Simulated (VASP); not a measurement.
A convergence study with VASP on PbO2 (rutile): one setting is varied, all else stays as given below, so the limit is that of these other settings. The cell's lengths are 1 % over those of the tabulated start and one atom is moved, so it is off equilibrium.

```xyz
6
Lattice="5.0096 0.0000 0.0000 0.0000 5.0096 0.0000 0.0000 0.0000 3.4239" Properties=species:S:1:pos:R:3 pbc="T T T"
Pb     0.0000     0.0000     0.0000
Pb     2.5048     2.5048     1.7120
O      1.5379     1.5379     0.0000
O      4.0427     0.9669     1.7120
O      0.9669     4.0427     1.7120
O      3.5323     3.4717     0.0000
```

Level of theory: PBE GGA, VASP's PBE PAW potentials (set 64) (plane waves; VASP 6.6.1). The tightest run used: 1000 eV cut-off, 7×7×10 Γ-centred mesh, first-order Methfessel-Paxton smearing of 0.10 eV, potentials Pb_d O.

The settings run are ENCUT = 250; ENCUT = 300; ENCUT = 350; ENCUT = 400; ENCUT = 450; ENCUT = 500; ENCUT = 550; ENCUT = 600; ENCUT = 650; ENCUT = 700; ENCUT = 750; ENCUT = 800; ENCUT = 850; ENCUT = 1000. From which on does the stress (every component) stay within 0.5 GPa of the tightest run?

From ENCUT = 500 on: it is off by 0.21 there and by no more than 0.5 in any finer run, while ENCUT = 450 is off by 1.20.
```json
[
 {"setting": "ENCUT = 250", "E (eV/atom)": "-5.4663", "pressure (GPa)": "-72.47", "largest force (eV/Å)": "0.714", "plane waves": "789", "difference judged (GPa)": "77.95"},
 {"setting": "ENCUT = 300", "E (eV/atom)": "-5.3915", "pressure (GPa)": "-31.32", "largest force (eV/Å)": "0.794", "plane waves": "1032", "difference judged (GPa)": "36.31"},
 {"setting": "ENCUT = 350", "E (eV/atom)": "-5.3295", "pressure (GPa)": "-10.22", "largest force (eV/Å)": "0.690", "plane waves": "1296", "difference judged (GPa)": "14.92"},
 {"setting": "ENCUT = 400", "E (eV/atom)": "-5.3105", "pressure (GPa)": "-0.53", "largest force (eV/Å)": "0.720", "plane waves": "1586", "difference judged (GPa)": "5.07"},
 {"setting": "ENCUT = 450", "E (eV/atom)": "-5.3037", "pressure (GPa)": "3.27", "largest force (eV/Å)": "0.725", "plane waves": "1883", "difference judged (GPa)": "1.20"},
 {"setting": "ENCUT = 500", "E (eV/atom)": "-5.3012", "pressure (GPa)": "4.24", "largest force (eV/Å)": "0.723", "plane waves": "2200", "difference judged (GPa)": "0.21"},
 {"setting": "ENCUT = 550", "E (eV/atom)": "-5.3014", "pressure (GPa)": "4.30", "largest force (eV/Å)": "0.723", "plane waves": "2545", "difference judged (GPa)": "0.14"},
 {"setting": "ENCUT = 600", "E (eV/atom)": "-5.3025", "pressure (GPa)": "4.20", "largest force (eV/Å)": "0.723", "plane waves": "2884", "difference judged (GPa)": "0.24"},
 {"setting": "ENCUT = 650", "E (eV/atom)": "-5.3035", "pressure (GPa)": "4.14", "largest force (eV/Å)": "0.723", "plane waves": "3262", "difference judged (GPa)": "0.30"},
 {"setting": "ENCUT = 700", "E (eV/atom)": "-5.3044", "pressure (GPa)": "4.16", "largest force (eV/Å)": "0.724", "plane waves": "3646", "difference judged (GPa)": "0.28"},
 {"setting": "ENCUT = 750", "E (eV/atom)": "-5.3047", "pressure (GPa)": "4.24", "largest force (eV/Å)": "0.723", "plane waves": "4039", "difference judged (GPa)": "0.20"},
 {"setting": "ENCUT = 800", "E (eV/atom)": "-5.3050", "pressure (GPa)": "4.33", "largest force (eV/Å)": "0.724", "plane waves": "4472", "difference judged (GPa)": "0.11"},
 {"setting": "ENCUT = 850", "E (eV/atom)": "-5.3051", "pressure (GPa)": "4.40", "largest force (eV/Å)": "0.724", "plane waves": "4876", "difference judged (GPa)": "0.03"},
 {"setting": "ENCUT = 1000", "E (eV/atom)": "-5.3051", "pressure (GPa)": "4.43", "largest force (eV/Å)": "0.724", "plane waves": "6206", "difference judged (GPa)": "0.00"}
]
```

Left out are rungs that failed or repeat a setting and relaxations that didn't move; long series are thinned to 24 rows.

The compound is PbO2 in the rutile structure. The cell was not relaxed at this level, it is distorted from the ideal structure.
